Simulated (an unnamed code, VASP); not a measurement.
# W2C: VASP beside the unnamed code, part 2 of 2

Aim: how closely do two programs agree when they are given the same cell, functional and k mesh? The cell is taken from a series of runs on this material, whose earlier steps may have relaxed, scaled, displaced or heated it; both programs get it as it stands.

VASP 6.6.1 and the unnamed code.

So far: Set-up; the unnamed code: zone-centre phonons, PBE.

## Step 3: VASP: zone-centre phonons, PBE

Level of this step: PBE; plane waves and PAW (C, W) (VASP).

The same cell, functional, mesh and smearing now go to VASP, with its own data sets.

Lines of VASP's logs that name or quote its potential files are left out.

INCAR

```
SYSTEM = W2C
PREC = Accurate
ENCUT = 600
EDIFF = 1E-08
NELM = 120
ISMEAR = 1
SIGMA = 0.2
LREAL = .FALSE.
ALGO = Normal
GGA = PE
NBANDS = 14
LASPH = .TRUE.
LORBIT = 11
LWAVE = .FALSE.
LCHARG = .FALSE.
ISIF = 2
IBRION = 8
GGA_COMPAT = .FALSE.
NELMDL = -8
KPAR = 2
```

POSCAR

```
W2C
1.0
    2.7877104740      0.0000000000      0.0000000000
   -1.3938552370      2.4888949369      0.0000000000
    0.0000000000      0.0000000000     28.6000000000
C W
1 2
Direct
    0.0000000000      0.0000000000      0.3496503497
    0.3282051381      0.6564102762      0.3969065630
    0.6717948619      0.3435897238      0.3023941364
```

KPOINTS

```
Automatic mesh
0
Gamma
18 18 1
0 0 0
```

Potentials, in the order of the species: C and W (PBE family, release 64).

Launch:

```sh
$ mpirun -np 2 vasp_std
```

Numbers of over 12 decimals in the logs are rounded to 6 here.

The log of the run:

```text
[banner, memory and clock lines left out]
running    2 mpi-ranks, on    1 nodes
 distrk:  each k-point on    1 cores,    2 groups
 distr:  one band on    1 cores,    1 groups

 POSCAR found type information on POSCAR C W
 POSCAR found :  2 types and       3 ions
 LDA part: xc-table for (Slater+PW92), standard interpolation
 POSCAR, INCAR and KPOINTS ok, starting setup
 FFT: planning ... GRIDC
 FFT: planning ... GRID_SOFT
 FFT: planning ... GRID
 WAVECAR not read
 entering main loop
       N       E                     dE             d eps       ncg     rms          rms(c)
DAV:   1     0.107444671684E+03    0.10744E+03   -0.56398E+03  2548   0.921E+02
DAV:   2    -0.230982904296E+02   -0.13054E+03   -0.12347E+03  4456   0.184E+02
DAV:   3    -0.362365790998E+02   -0.13138E+02   -0.12710E+02  3594   0.679E+01
DAV:   4    -0.366839930200E+02   -0.44741E+00   -0.44082E+00  3608   0.146E+01
DAV:   5    -0.366978904035E+02   -0.13897E-01   -0.13881E-01  3668   0.221E+00
DAV:   6    -0.366984799892E+02   -0.58959E-03   -0.58952E-03  3878   0.402E-01
DAV:   7    -0.366984896260E+02   -0.96368E-05   -0.96364E-05  3702   0.447E-02
DAV:   8    -0.366984899827E+02   -0.35670E-06   -0.35640E-06  3866   0.604E-03    0.374E+01
DAV:   9    -0.324278372352E+02    0.42707E+01   -0.18705E+01  3408   0.262E+01    0.135E+01
DAV:  10    -0.321509448303E+02    0.27689E+00   -0.18547E+00  2852   0.995E+00    0.688E+00
DAV:  11    -0.321012314349E+02    0.49713E-01   -0.23151E-01  3544   0.364E+00    0.892E-01
DAV:  12    -0.320938181868E+02    0.74132E-02   -0.31765E-02  3568   0.111E+00    0.273E-01
DAV:  13    -0.320927342991E+02    0.10839E-02   -0.48799E-03  3618   0.483E-01    0.106E-01
DAV:  14    -0.320926073262E+02    0.12697E-03   -0.23101E-04  3808   0.116E-01    0.583E-02
[...]
DAV:  21    -0.320929323666E+02   -0.11639E-04   -0.74911E-07  3232   0.235E-03    0.719E-04
DAV:  22    -0.320929402053E+02   -0.78387E-05   -0.28732E-07  3000   0.106E-03    0.695E-04
DAV:  23    -0.320929434433E+02   -0.32380E-05   -0.10145E-07  2988   0.805E-04    0.169E-04
DAV:  24    -0.320929448450E+02   -0.14017E-05   -0.35947E-08  2970   0.470E-04    0.845E-05
DAV:  25    -0.320929450463E+02   -0.20126E-06   -0.25074E-09  2720   0.158E-04    0.525E-05
DAV:  26    -0.320929452114E+02   -0.16517E-06   -0.32434E-09  2406   0.158E-04    0.388E-05
DAV:  27    -0.320929452488E+02   -0.37370E-07   -0.77403E-10  2348   0.874E-05    0.282E-05
DAV:  28    -0.320929452537E+02   -0.48519E-08   -0.93818E-11  2228   0.342E-05
   1 F= -.32092945E+02 E0= -.32093090E+02  d E =0.433571E-03
 Linear response reoptimize wavefunctions to high precision
DAV:   1    -0.320929452564E+02   -0.27399E-08   -0.52090E-11  2348   0.253E-05
DAV:   2    -0.320929452564E+02   -0.11823E-10    0.10254E-11  2066   0.112E-05
 Linear response DOF=           6
 Linear response progress:
  Degree of freedom:   1/  6
       N       E                     dE             d eps       ncg     rms          rms(c)
RMM:   1    -0.119992326295E+00   -0.11999E+00    0.52134E-02  6180   0.201E+00
RMM:   2    -0.117783881976E+00    0.22084E-02   -0.42214E-03  4101   0.507E-01    0.256E-01
RMM:   3    -0.118088148254E+00   -0.30427E-03   -0.84668E-04  3994   0.179E-01    0.136E-01
RMM:   4    -0.119211970213E+00   -0.11238E-02   -0.75953E-04  3878   0.157E-01    0.237E-02
RMM:   5    -0.119060476959E+00    0.15149E-03   -0.34594E-05  4202   0.401E-02    0.201E-03
RMM:   6    -0.119081442802E+00   -0.20966E-04   -0.26510E-06  4509   0.812E-03    0.123E-03
RMM:   7    -0.119068989122E+00    0.12454E-04   -0.21835E-07  4245   0.275E-03    0.373E-04
RMM:   8    -0.119073306231E+00   -0.43171E-05   -0.35598E-08  4384   0.940E-04    0.124E-04
RMM:   9    -0.119072471178E+00    0.83505E-06   -0.20542E-08  4507   0.309E-04    0.120E-05
RMM:  10    -0.119072384506E+00    0.86671E-07   -0.37527E-08  4774   0.777E-05    0.732E-06
RMM:  11    -0.119072391575E+00   -0.70688E-08   -0.97035E-09  4561   0.228E-05    0.375E-06
 first order change of Fermi-energy   0.12506E-02
 force on displaced ion       1 direction 1 : -14.669   0.000   0.000
 Linear response progress:
  Degree of freedom:   2/  6
       N       E                     dE             d eps       ncg     rms          rms(c)
RMM:   1    -0.120226422841E+00   -0.12023E+00    0.61081E-02  6243   0.204E+00
RMM:   2    -0.118173942520E+00    0.20525E-02   -0.44250E-03  4101   0.532E-01    0.266E-01
RMM:   3    -0.118425860747E+00   -0.25192E-03   -0.93356E-04  3982   0.188E-01    0.141E-01
RMM:   4    -0.119563846895E+00   -0.11380E-02   -0.86091E-04  3975   0.165E-01    0.315E-02
RMM:   5    -0.119525619046E+00    0.38228E-04   -0.54241E-05  4298   0.423E-02    0.243E-02
RMM:   6    -0.119375020710E+00    0.15060E-03   -0.16476E-05  3915   0.245E-02    0.382E-03
RMM:   7    -0.119393631573E+00   -0.18611E-04   -0.77102E-07  4304   0.574E-03    0.889E-04
RMM:   8    -0.119390172500E+00    0.34591E-05   -0.61537E-08  4399   0.134E-03    0.193E-04
RMM:   9    -0.119390632668E+00   -0.46017E-06   -0.26671E-09  4630   0.336E-04    0.869E-05
RMM:  10    -0.119390745732E+00   -0.11306E-06    0.44802E-08  4524   0.107E-04    0.225E-05
RMM:  11    -0.119390860910E+00   -0.11518E-06   -0.88180E-09  4678   0.363E-05    0.560E-06
RMM:  12    -0.119390847710E+00    0.13200E-07   -0.67965E-09  4680   0.130E-05    0.268E-06
[...]
Linear response progress:
  Degree of freedom:   3/  6
       N       E                     dE             d eps       ncg     rms          rms(c)
RMM:   1    -0.145049423279E+00   -0.14505E+00    0.18190E-01  6242   0.225E+00
RMM:   2    -0.148173313552E+00   -0.31239E-02   -0.54070E-03  4164   0.575E-01    0.627E-01
RMM:   3    -0.149364379858E+00   -0.11911E-02   -0.38995E-03  4219   0.344E-01    0.484E-01
RMM:   4    -0.151564826283E+00   -0.22004E-02   -0.59052E-03  4820   0.334E-01    0.286E-01
RMM:   5    -0.148749761633E+00    0.28151E-02   -0.21246E-03  4089   0.236E-01    0.270E-02
RMM:   6    -0.148526309849E+00    0.22345E-03   -0.99865E-05  4142   0.582E-02    0.118E-02
RMM:   7    -0.148496761496E+00    0.29548E-04   -0.54185E-06  4541   0.121E-02    0.309E-03
RMM:   8    -0.148485560733E+00    0.11201E-04   -0.45805E-07  4454   0.347E-03    0.791E-04
RMM:   9    -0.148482462719E+00    0.30980E-05   -0.58513E-08  4446   0.104E-03    0.249E-04
RMM:  10    -0.148483592333E+00   -0.11296E-05   -0.16877E-07  4320   0.526E-04    0.204E-04
RMM:  11    -0.148483304182E+00    0.28815E-06   -0.12776E-07  4538   0.442E-04    0.105E-04
RMM:  12    -0.148483288831E+00    0.15352E-07    0.15124E-08  4642   0.245E-04    0.389E-05
RMM:  13    -0.148483324819E+00   -0.35988E-07   -0.40310E-08  4764   0.152E-04    0.238E-05
RMM:  14    -0.148483364825E+00   -0.40006E-07    0.44817E-08  4610   0.600E-05    0.104E-05
RMM:  15    -0.148483348924E+00    0.15901E-07    0.13921E-08  4753   0.934E-05    0.915E-06
RMM:  16    -0.148483342001E+00    0.69227E-08    0.35025E-08  4549   0.269E-05    0.202E-06
 first order change of Fermi-energy   0.87124E-03
 force on displaced ion       1 direction 3 :   0.000   0.316 -23.522
 Linear response progress:
  Degree of freedom:   4/  6
       N       E                     dE             d eps       ncg     rms          rms(c)
RMM:   1    -0.110307694813E+00   -0.11031E+00   -0.99001E-02  8075   0.197E+00
RMM:   2    -0.108039848879E+00    0.22678E-02   -0.31395E-03  7059   0.361E-01    0.197E-01
RMM:   3    -0.106932555882E+00    0.11073E-02   -0.52572E-04  7334   0.133E-01    0.117E-01
RMM:   4    -0.106329517065E+00    0.60304E-03   -0.62438E-04  7247   0.151E-01    0.205E-02
RMM:   5    -0.106343842824E+00   -0.14326E-04   -0.11974E-05  8145   0.194E-02    0.474E-03
RMM:   6    -0.106343659159E+00    0.18367E-06   -0.19360E-06  7931   0.651E-03    0.292E-03
RMM:   7    -0.106342972747E+00    0.68641E-06   -0.31976E-07  7612   0.274E-03    0.646E-04
RMM:   8    -0.106340818514E+00    0.21542E-05   -0.36262E-08  8049   0.942E-04    0.141E-04
RMM:   9    -0.106340451917E+00    0.36660E-06   -0.41112E-09  8425   0.255E-04    0.591E-05
RMM:  10    -0.106340360435E+00    0.91482E-07    0.93027E-10  7985   0.108E-04    0.182E-05
RMM:  11    -0.106340385252E+00   -0.24817E-07    0.11423E-09  8398   0.315E-05    0.748E-06
RMM:  12    -0.106340406659E+00   -0.21407E-07    0.21148E-10  7915   0.161E-05    0.124E-06
RMM:  13    -0.106340411069E+00   -0.44094E-08   -0.13594E-09  8236   0.611E-06    0.511E-07
 first order change of Fermi-energy  -0.13512E-02
 force on displaced ion       2 direction 1 :  -7.075   0.019  -0.000
 Linear response progress:
  Degree of freedom:   5/  6
       N       E                     dE             d eps       ncg     rms          rms(c)
RMM:   1    -0.110346342369E+00   -0.11035E+00   -0.98341E-02  4525   0.195E+00
RMM:   2    -0.108094821512E+00    0.22515E-02   -0.32024E-03  3926   0.365E-01    0.199E-01
RMM:   3    -0.107053008751E+00    0.10418E-02   -0.51860E-04  4077   0.131E-01    0.119E-01
RMM:   4    -0.106490308975E+00    0.56270E-03   -0.59183E-04  4036   0.147E-01    0.217E-02
RMM:   5    -0.106514567372E+00   -0.24258E-04   -0.32173E-05  4452   0.287E-02    0.210E-02
RMM:   6    -0.106501493670E+00    0.13074E-04   -0.12746E-05  4319   0.167E-02    0.368E-03
RMM:   7    -0.106503271343E+00   -0.17777E-05   -0.56614E-07  4335   0.417E-03    0.708E-04
RMM:   8    -0.106501730239E+00    0.15411E-05   -0.53024E-08  4527   0.105E-03    0.264E-04
RMM:   9    -0.106500844530E+00    0.88571E-06   -0.24689E-09  4406   0.386E-04    0.841E-05
RMM:  10    -0.106500635211E+00    0.20932E-06   -0.35903E-09  4573   0.136E-04    0.246E-05
RMM:  11    -0.106500653032E+00   -0.17821E-07   -0.36964E-09  4578   0.491E-05    0.779E-06
RMM:  12    -0.106500676062E+00   -0.23030E-07   -0.11698E-08  4569   0.226E-05    0.219E-06
RMM:  13    -0.106500680874E+00   -0.48124E-08   -0.20508E-08  4741   0.899E-06    0.967E-07
 first order change of Fermi-energy  -0.11682E+00
 force on displaced ion       2 direction 2 :  -0.000  -7.477   0.495
 Linear response progress:
  Degree of freedom:   6/  6
       N       E                     dE             d eps       ncg     rms          rms(c)
RMM:   1    -0.162878235982E+00   -0.16288E+00   -0.10314E-01  4522   0.193E+00
RMM:   2    -0.159035251030E+00    0.38430E-02   -0.40128E-03  4008   0.414E-01    0.525E-01
RMM:   3    -0.158769441822E+00    0.26581E-03   -0.70871E-04  4376   0.149E-01    0.305E-01
RMM:   4    -0.158819993721E+00   -0.50552E-04   -0.23643E-04  4054   0.110E-01    0.775E-02
RMM:   5    -0.158912896024E+00   -0.92902E-04   -0.16282E-04  4430   0.620E-02    0.455E-02
RMM:   6    -0.158813182038E+00    0.99714E-04   -0.55242E-05  4244   0.348E-02    0.961E-03
RMM:   7    -0.158782395164E+00    0.30787E-04   -0.45377E-06  4211   0.141E-02    0.167E-03
RMM:   8    -0.158781899435E+00    0.49573E-06   -0.26228E-07  4498   0.274E-03    0.718E-04
RMM:   9    -0.158781355648E+00    0.54379E-06   -0.22350E-08  4392   0.737E-04    0.347E-04
RMM:  10    -0.158780939152E+00    0.41650E-06   -0.17377E-08  4406   0.471E-04    0.971E-05
RMM:  11    -0.158780925232E+00    0.13920E-07   -0.14205E-08  4633   0.150E-04    0.403E-05
RMM:  12    -0.158781409418E+00   -0.48419E-06   -0.23134E-09  4535   0.132E-04    0.197E-05
RMM:  13    -0.158781551904E+00   -0.14249E-06   -0.11147E-08  4679   0.517E-05    0.190E-05
RMM:  14    -0.158781838834E+00   -0.28693E-06   -0.37814E-08  4752   0.784E-05    0.905E-06
RMM:  15    -0.158781913917E+00   -0.75083E-07   -0.39668E-08  4629   0.299E-05    0.374E-06
RMM:  16    -0.158781925993E+00   -0.12076E-07   -0.26007E-08  4613   0.162E-05    0.225E-06
RMM:  17    -0.158781916446E+00    0.95471E-08   -0.88902E-09  4317   0.143E-05    0.114E-06
 first order change of Fermi-energy   0.46517E+00
 force on displaced ion       2 direction 3 :  -0.000   0.513 -16.300
 Linear response finished
```

Parts of OUTCAR (step 3):

```text
ion  position               nearest neighbor table
   1  0.000  0.000  0.350-   2 2.12   3 2.12   3 2.12   2 2.12   2 2.12   3 2.12
   2  0.328  0.656  0.397-   1 2.12   1 2.12   1 2.12   3 3.14   3 3.14   3 3.20
   3  0.672  0.344  0.302-   1 2.12   1 2.12   1 2.12   2 3.14   2 3.14   2 3.20

  LATTYP: Found a base centered orthorhombic cell.
 ALAT       =     2.7877104740
 B/A-ratio  =     1.7856193892
 C/A-ratio  =    10.2593150425

 Subroutine GETGRP returns: Found  4 space group operations
 (whereof  2 operations were pure point group operations)

The static configuration has the point symmetry C_1h.
 The point group associated with its full space group is C_2h.

 Found     91 irreducible k-points:

   k-points           NKPTS =     91   k-points in BZ     NKDIM =     91   number of bands    NBANDS=     14

   dimension x,y,z NGX =    24 NGY =   24 NGZ =  240
   dimension x,y,z NGXF=    48 NGYF=   48 NGZF=  480

   ENCUT  =  600.0 eV  44.10 Ry    6.64 a.u.   5.57  5.70 57.12*2*pi/ulx,y,z

   NELECT =      16.0000    total number of electrons

 k-points in reciprocal lattice and weights: Automatic mesh
   0.00000000  0.00000000  0.00000000       0.003
   0.05555556 -0.00000000  0.00000000       0.012
   0.11111111 -0.00000000  0.00000000       0.012
   0.16666667 -0.00000000  0.00000000       0.012
   0.22222222 -0.00000000  0.00000000       0.012
   0.27777778  0.00000000  0.00000000       0.012
   0.33333333 -0.00000000  0.00000000       0.012
   0.38888889  0.00000000  0.00000000       0.012
   0.44444444 -0.00000000  0.00000000       0.012
[...]
0.11111111  0.44444444  0.00000000       0.006
   0.00000000  0.50000000  0.00000000       0.003

 average (electrostatic) potential at core
       1 -58.0630       2 -48.5047       3 -48.5047

  Total        3.1836044      0.7667536     -0.0303410      0.0000000     -0.0097515      0.0000000
  in kB       25.7045148      6.1907912     -0.2449739      0.0000000     -0.0787336      0.0000000
  external PRESSURE =      10.5501107 kB  Pullay stress =       0.0000000 kB

  energy-cutoff  :      600.00
  volume of cell :      198.44
      direct lattice vectors                 reciprocal lattice vectors
     2.787710474  0.000000000  0.000000000     0.358717309  0.200892369  0.000000000
    -1.393855237  2.488894937  0.000000000     0.000000000  0.401784738  0.000000000
     0.000000000  0.000000000 28.600000000     0.000000000  0.000000000  0.034965035

 POSITION                                       TOTAL-FORCE (eV/Angst)
 -----------------------------------------------------------------------------------
      0.00000      0.00000     10.00000         0.000000     -0.000000      0.000000
      0.00000      1.63374     11.35153        -0.000000     -0.003398     -0.002433
      1.39386      0.85516      8.64847         0.000000      0.003398      0.002433
 -----------------------------------------------------------------------------------
    total drift:                                0.000000     -0.000000      0.000007

 Eigenvectors and eigenvalues of the dynamical matrix
 ----------------------------------------------------

   1 f  =   22.237578 THz   139.722824 2PiTHz  741.765761 cm-1    91.967192 meV
             X         Y         Z           dx          dy          dz
      0.000000  0.000000 10.000000     0.000000   -0.035138    0.983426
      0.000000  1.633736 11.351528    -0.000000    0.004442   -0.125695
      1.393855  0.855159  8.648472    -0.000000    0.004442   -0.125695

   2 f  =   17.565244 THz   110.365683 2PiTHz  585.913474 cm-1    72.643980 meV
             X         Y         Z           dx          dy          dz
      0.000000  0.000000 10.000000     0.000000   -0.983438   -0.035146
      0.000000  1.633736 11.351528    -0.000000    0.125651    0.004412
      1.393855  0.855159  8.648472    -0.000000    0.125651    0.004412

   3 f  =   17.556502 THz   110.310758 2PiTHz  585.621885 cm-1    72.607827 meV
             X         Y         Z           dx          dy          dz
      0.000000  0.000000 10.000000     0.984054    0.000000    0.000000
      0.000000  1.633736 11.351528    -0.125773   -0.000000   -0.000000
      1.393855  0.855159  8.648472    -0.125773   -0.000000   -0.000000

   4 f  =    5.269779 THz    33.110996 2PiTHz  175.780896 cm-1    21.794044 meV
             X         Y         Z           dx          dy          dz
      0.000000  0.000000 10.000000     0.000000    0.000000    0.000000
      0.000000  1.633736 11.351528    -0.000000   -0.045161    0.705663
      1.393855  0.855159  8.648472     0.000000    0.045161   -0.705663

   5 f  =    3.169219 THz    19.912789 2PiTHz  105.713762 cm-1    13.106830 meV
             X         Y         Z           dx          dy          dz
      0.000000  0.000000 10.000000     0.000000   -0.000000   -0.000000
      0.000000  1.633736 11.351528    -0.000000    0.705663    0.045161
      1.393855  0.855159  8.648472     0.000000   -0.705663   -0.045161

   6 f  =    3.009916 THz    18.911859 2PiTHz  100.399984 cm-1    12.448006 meV
             X         Y         Z           dx          dy          dz
      0.000000  0.000000 10.000000     0.000000    0.000000   -0.000000
      0.000000  1.633736 11.351528     0.707107    0.000000   -0.000000
      1.393855  0.855159  8.648472    -0.707107   -0.000000   -0.000000

   7 f/i=    0.000293 THz     0.001839 2PiTHz    0.009762 cm-1     0.001210 meV
             X         Y         Z           dx          dy          dz
      0.000000  0.000000 10.000000     0.177870    0.000000    0.000000
      0.000000  1.633736 11.351528     0.695831    0.000000    0.000000
      1.393855  0.855159  8.648472     0.695831    0.000000    0.000000

   8 f/i=    0.001095 THz     0.006881 2PiTHz    0.036528 cm-1     0.004529 meV
             X         Y         Z           dx          dy          dz
      0.000000  0.000000 10.000000    -0.000000   -0.140870    0.108569
      0.000000  1.633736 11.351528    -0.000000   -0.551013    0.424934
      1.393855  0.855159  8.648472    -0.000000   -0.551013    0.424934

   9 f/i=    0.002380 THz     0.014956 2PiTHz    0.079402 cm-1     0.009845 meV
             X         Y         Z           dx          dy          dz
      0.000000  0.000000 10.000000     0.000000   -0.108496   -0.140890
      0.000000  1.633736 11.351528     0.000000   -0.424943   -0.551010
      1.393855  0.855159  8.648472     0.000000   -0.424943   -0.551010

 ELASTIC MODULI CONTR FROM IONIC RELAXATION (kBar)
 Direction    XX          YY          ZZ          XY          YZ          ZX
 --------------------------------------------------------------------------------
 XX        -239.1586   -157.8808   -350.6713      0.0000     83.3338     -0.0000
 YY        -157.8808   -309.9711   -375.1745      0.0000    -83.9089     -0.0000
 ZZ        -350.6713   -375.1745   -614.5139      0.0000     25.1768     -0.0000
 XY           0.0000      0.0000      0.0000    -48.7031     -0.0000     77.3389
 YZ          83.3338    -83.9089     25.1768     -0.0000   -122.8388      0.0000
 ZX          -0.0000     -0.0000     -0.0000     77.3389      0.0000   -122.8117
 --------------------------------------------------------------------------------
```

The data set W keeps the semicore shell frozen, which is cheaper and a little less accurate.

## Step 4: Differences

Known differences besides the potentials themselves: the unnamed code cuts the interaction across the vacuum, VASP repeats the sheet without a dipole correction; the data sets hold 32 valence electrons in the unnamed code (on its PAW soft_1 files) and 16 in VASP; the cutoff is 420 eV in the unnamed code and 600 eV in VASP. Total energies have different zeros and are not compared.

Compared:

```csv
quantity,unnamed code,VASP,difference
optical mode 1 (cm⁻¹),98.6,100.4,-1.80 %
optical mode 2 (cm⁻¹),104.0,105.7,-1.64 %
optical mode 3 (cm⁻¹),173.7,175.8,-1.18 %
optical mode 4 (cm⁻¹),574.3,585.6,-1.94 %
optical mode 5 (cm⁻¹),575.5,585.9,-1.79 %
optical mode 6 (cm⁻¹),726.7,741.8,-2.03 %
```

Modes are paired by rising frequency, not by their patterns, so a pair may set unlike modes beside each other; they are those without the splitting of longitudinal modes. Where the cell holds vacuum, a pressure given here is an average over it and none of the material.

## Step 5: Summary of results

```json
{
  "r.m.s. difference of the optical zone-centre modes, each program's sorted by frequency (zone-centre phonons, PBE)": "8.9 cm⁻¹",
  "difference in optical mode 6 (zone-centre phonons, PBE)": "-2.0 %"
}
```

**Reading.** The r.m.s. difference of the optical zone-centre modes, each program's sorted by frequency is 8.9 cm⁻¹ (zone-centre phonons, PBE). The data sets hold unlike numbers of valence electrons (32 in the unnamed code and 16 in VASP), so part of the differences may come from the potentials. Among the rows given in per cent, the largest difference of the zone-centre phonons, PBE pair is in optical mode 6, -2.0 %. Such differences can come from data sets, numerical settings and the points named under the comparisons, not from the functional's error against experiment.

[Lines on the potential files, build, host, timing and source positions are cut from VASP's logs without a mark.]

[Logs are printed without paths, hosts, clocks, repeated set-up lines and the standing remarks that a program may print on its own settings, such as how far it seeks lower states.]

[Hosts, paths, dates, database ids (printed as entryN), source tags and the programs' standing remarks are cut or masked in the printed files.]

[VASP runs that did not converge can be left out without a line of their own.]
